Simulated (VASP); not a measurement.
# ReOF5 in VASP: notebook, part 2 of 2

VASP 6.6.1. Earlier steps stand in the parts before.

### Step 3. Single point, PBE, non-collinear spin, zero start, spin-orbit coupling

The input, INCAR:

```
  PREC = Accurate
  ENCUT = 520
  EDIFF = 1E-6
  ISMEAR = 0
  SIGMA = 0.01
  LREAL = False
  LASPH = True
  NELM = 150
  ALGO = Normal
  ISIF = 2
  LWAVE = False
  LCHARG = True
  MAGMOM = 0 0 0 0 0 0 0 0 0 0 0 0 0 0 0 0 0 0 0 0 0
  LORBIT = 11
  LSORBIT = True
  GGA_COMPAT = False
  LORBMOM = True
  LMAXMIX = 4
  GGA = PE
  LVHAR = True
  NBANDS = 65
```

The input, KPOINTS:

```
Automatic mesh
0
Gamma
  1 1 1
```

The input, POSCAR:

```
ReOF5
1.0
   11.6200000000      0.0000000000      0.0000000000
    0.0000000000     12.0200000000      0.0000000000
    0.0000000000      0.0000000000     11.1300000000
Re O F
1 1 5
Direct
    0.5079165200      0.4953302800      0.5062057500
    0.6100361400      0.4389883500      0.5960296500
    0.4977710800      0.6259767100      0.5920646900
    0.3872633400      0.4379725500      0.5939496900
    0.6123588600      0.5615665600      0.4043126700
    0.3932495700      0.5576614000      0.4058418700
    0.5011893300      0.3743760400      0.4047664000
```

Potentials or basis: VASP PAW PBE potentials, release 64 (Re, O, F).

Command:

```sh
cat potpaw_PBE.64/Re/POTCAR potpaw_PBE.64/O/POTCAR potpaw_PBE.64/F/POTCAR > POTCAR
mpirun -np 1 vasp_ncl > vasp.out
```

OUTCAR:

```text
PREC = Accurate
   ENCUT = 520
   EDIFF = 1E-6
   ISMEAR = 0
   LREAL = False
   LASPH = True
   NELM = 150
   ISIF = 2
   LORBIT = 11
   LSORBIT = True
   GGA = PE

 ion  position               nearest neighbor table
   1  0.508  0.495  0.506-   2 1.69   5 1.84   3 1.84   7 1.84   4 1.84   6 1.89
   2  0.610  0.439  0.596-   1 1.69
   3  0.498  0.626  0.592-   1 1.84
   4  0.387  0.438  0.594-   1 1.84
   5  0.612  0.562  0.404-   1 1.84
   6  0.393  0.558  0.406-   1 1.89
   7  0.501  0.374  0.405-   1 1.84

  LATTYP: Found a simple orthorhombic cell.
 ALAT       =    11.1300000000
 B/A-ratio  =     1.0440251572
 C/A-ratio  =     1.0799640611

  Lattice vectors:

 A1 = (   0.0000000000,   0.0000000000,  11.1300000000)
 A2 = (  11.6200000000,   0.0000000000,   0.0000000000)
 A3 = (   0.0000000000,  12.0200000000,   0.0000000000)

Analysis of symmetry for initial positions (statically):
=====================================================================
 Subroutine PRICEL returns:
 Original cell was already a primitive cell.

 Routine SETGRP: Setting up the symmetry group for a
 simple orthorhombic supercell.

 Subroutine GETGRP returns: Found  1 space group operations
 (whereof  1 operations were pure point group operations)
 out of a pool of  8 trial point group operations.

The static configuration has the point symmetry C_1 .

Analysis of symmetry for dynamics (positions and initial velocities):
=====================================================================
 Subroutine PRICEL returns:
 Original cell was already a primitive cell.

 Routine SETGRP: Setting up the symmetry group for a
 simple orthorhombic supercell.

 Subroutine GETGRP returns: Found  1 space group operations
 (whereof  1 operations were pure point group operations)
 out of a pool of  8 trial point group operations.

The dynamic configuration has the point symmetry C_1 .

Analysis of structural, dynamic, and magnetic symmetry:
=====================================================================
 Subroutine PRICEL returns:
 Original cell was already a primitive cell.

 Routine SETGRP: Setting up the symmetry group for a
 simple orthorhombic supercell.

 Subroutine GETGRP returns: Found  1 space group operations
 (whereof  1 operations were pure point group operations)
 out of a pool of  8 trial point group operations.

The overall configuration has the point symmetry C_1 .

 Subroutine INISYM returns: Found  1 space group operations
 (whereof  1 operations are pure point group operations),
 and found     1 'primitive' translations

----------------------------------------------------------------------------------------

                                     Primitive cell

  volume of cell :    1554.5538

  direct lattice vectors                    reciprocal lattice vectors
    11.620000000  0.000000000  0.000000000     0.086058520  0.000000000  0.000000000
[... 214 lines left out ...]
     0.000000000  0.000000000 11.130000000     0.000000000  0.000000000  0.089847260

 POSITION                                       TOTAL-FORCE (eV/Angst)
 -----------------------------------------------------------------------------------
      5.90199      5.95387      5.63407        -0.115183      0.047992     -0.093968
      7.08862      5.27664      6.63381         0.877133     -0.491876      0.738842
      5.78410      7.52424      6.58968        -0.051912      0.729658      0.447562
      4.50000      5.26443      6.61066        -0.671592     -0.313662      0.436255
      7.11561      6.75003      4.50000         0.554049      0.392834     -0.547328
      4.56956      6.70309      4.51702        -0.549716      0.315278     -0.461279
      5.82382      4.50000      4.50505        -0.042779     -0.680223     -0.520083
 -----------------------------------------------------------------------------------
    total drift:                                0.000010     -0.001419      0.001183

  FREE ENERGIE OF THE ION-ELECTRON SYSTEM (eV)
  ---------------------------------------------------
  free  energy   TOTEN  =       -40.7525161323 eV

  energy  without entropy=      -40.7525161323  energy(sigma->0) =      -40.75251613

 orbital moment (x)

 # of ion     p       d       tot
 ----------------------------------------
  1         0.000   0.000   0.000
  2        -0.000   0.000  -0.000
  3         0.000   0.000   0.000
  4         0.000   0.000   0.000
  5         0.000   0.000   0.000
  6        -0.000   0.000  -0.000
  7        -0.000   0.000  -0.000
 ----------------------------------------
            0.000   0.000   0.000

 orbital moment (y)

 # of ion     p       d       tot
 ----------------------------------------
  1        -0.000  -0.000  -0.000
  2        -0.000   0.000  -0.000
  3        -0.000   0.000  -0.000
  4        -0.000   0.000  -0.000
  5        -0.000   0.000  -0.000
  6        -0.000   0.000  -0.000
  7        -0.000   0.000  -0.000
 ----------------------------------------
           -0.000  -0.000  -0.000

 orbital moment (z)

 # of ion     p       d       tot
 ----------------------------------------
  1         0.000  -0.000  -0.000
  2         0.000   0.000   0.000
  3        -0.000   0.000  -0.000
  4        -0.000   0.000  -0.000
  5        -0.000   0.000  -0.000
  6        -0.000   0.000  -0.000
  7        -0.000   0.000  -0.000
 ----------------------------------------
           -0.000  -0.000  -0.000

 Spin-Orbit-Coupling matrix elements

 Ion:    1  E_soc:     -0.4580423
 l=   1
     0.0000000    -0.0389183    -0.0394360
    -0.0389183     0.0000000    -0.0401264
    -0.0394360    -0.0401264     0.0000000
 l=   2
     0.0000000    -0.0071805     0.0000000    -0.0071902    -0.0299727
    -0.0071805     0.0000000    -0.0222425    -0.0068361    -0.0069982
     0.0000000    -0.0222425     0.0000000    -0.0228169     0.0000000
    -0.0071902    -0.0068361    -0.0228169     0.0000000    -0.0073032
    -0.0299727    -0.0069982     0.0000000    -0.0073032     0.0000000
 l=   3
     0.0000000     0.0000000     0.0000000     0.0000000     0.0000000     0.0000000     0.0000000
     0.0000000     0.0000000     0.0000000     0.0000000     0.0000000     0.0000000     0.0000000
     0.0000000     0.0000000     0.0000000     0.0000000     0.0000000     0.0000000     0.0000000
     0.0000000     0.0000000     0.0000000     0.0000000     0.0000000     0.0000000     0.0000000
[... 109 lines left out ...]
 l=   2
     0.0000000     0.0000000     0.0000000     0.0000000     0.0000000
     0.0000000     0.0000000     0.0000000     0.0000000     0.0000000
     0.0000000     0.0000000     0.0000000     0.0000000     0.0000000
     0.0000000     0.0000000     0.0000000     0.0000000     0.0000000
     0.0000000     0.0000000     0.0000000     0.0000000     0.0000000
 l=   3
     0.0000000     0.0000000     0.0000000     0.0000000     0.0000000     0.0000000     0.0000000
     0.0000000     0.0000000     0.0000000     0.0000000     0.0000000     0.0000000     0.0000000
     0.0000000     0.0000000     0.0000000     0.0000000     0.0000000     0.0000000     0.0000000
     0.0000000     0.0000000     0.0000000     0.0000000     0.0000000     0.0000000     0.0000000
     0.0000000     0.0000000     0.0000000     0.0000000     0.0000000     0.0000000     0.0000000
     0.0000000     0.0000000     0.0000000     0.0000000     0.0000000     0.0000000     0.0000000
     0.0000000     0.0000000     0.0000000     0.0000000     0.0000000     0.0000000     0.0000000

 total charge

# of ion       s       p       d       tot
------------------------------------------
    1        0.693   1.155   4.516   6.364
    2        1.609   3.330   0.000   4.939
    3        1.751   4.305   0.000   6.056
    4        1.751   4.305   0.000   6.056
    5        1.751   4.305   0.000   6.056
    6        1.749   4.316   0.000   6.065
    7        1.751   4.305   0.000   6.056
--------------------------------------------------
tot         11.055  26.022   4.516  41.593

 magnetization (x)

# of ion       s       p       d       tot
------------------------------------------
    1        0.000   0.000   0.000   0.000
    2        0.000   0.000   0.000   0.000
    3        0.000   0.000   0.000   0.000
    4       -0.000   0.000   0.000   0.000
    5       -0.000   0.000   0.000  -0.000
    6        0.000   0.000   0.000   0.000
    7       -0.000   0.000   0.000  -0.000
--------------------------------------------------
tot          0.000   0.000   0.000   0.000

 magnetization (y)

# of ion       s       p       d       tot
------------------------------------------
    1       -0.000  -0.000  -0.000  -0.000
    2       -0.000  -0.000   0.000  -0.000
    3       -0.000  -0.000   0.000  -0.000
    4       -0.000  -0.000   0.000  -0.000
    5       -0.000  -0.000   0.000  -0.000
    6       -0.000  -0.000   0.000  -0.000
    7       -0.000  -0.000   0.000  -0.000
--------------------------------------------------
tot         -0.000  -0.000  -0.000  -0.000

 magnetization (z)

# of ion       s       p       d       tot
------------------------------------------
    1        0.000  -0.000   0.000   0.000
    2       -0.000  -0.000   0.000  -0.000
    3        0.000  -0.000   0.000  -0.000
    4        0.000   0.000   0.000   0.000
    5       -0.000  -0.000   0.000  -0.000
    6        0.000  -0.000   0.000  -0.000
    7        0.000  -0.000   0.000  -0.000
--------------------------------------------------
tot         -0.000  -0.000   0.000  -0.000
```

Wall time 21 min (1 thread of AMD EPYC 7R13 (Zen 3), shared host); peak memory 3.6 GiB.

Results:

| Quantity | Value |
| --- | --- |
| Free energy | -40.7525 eV |
| Largest force | 1.248 eV/Å |
| Net moment | 0.00 μB per cell |
| Valence electrons inside the program's atomic spheres | Re 6.36; O 4.94; F 6.06, 6.07 (each value once) |

Forces on the atoms (eV/Å):
```
Re  -0.115  0.048 -0.094
O    0.877 -0.492  0.739
F   -0.052  0.730  0.448
F   -0.672 -0.314  0.436
F    0.554  0.393 -0.547
F   -0.550  0.315 -0.461
F   -0.043 -0.680 -0.520
```

Moments on the atoms (μB; x, y, z):
```
Re  0.00 0.00 0.00
O   0.00 0.00 0.00
F   0.00 0.00 0.00
F   0.00 0.00 0.00
F   0.00 0.00 0.00
F   0.00 0.00 0.00
F   0.00 0.00 0.00
```
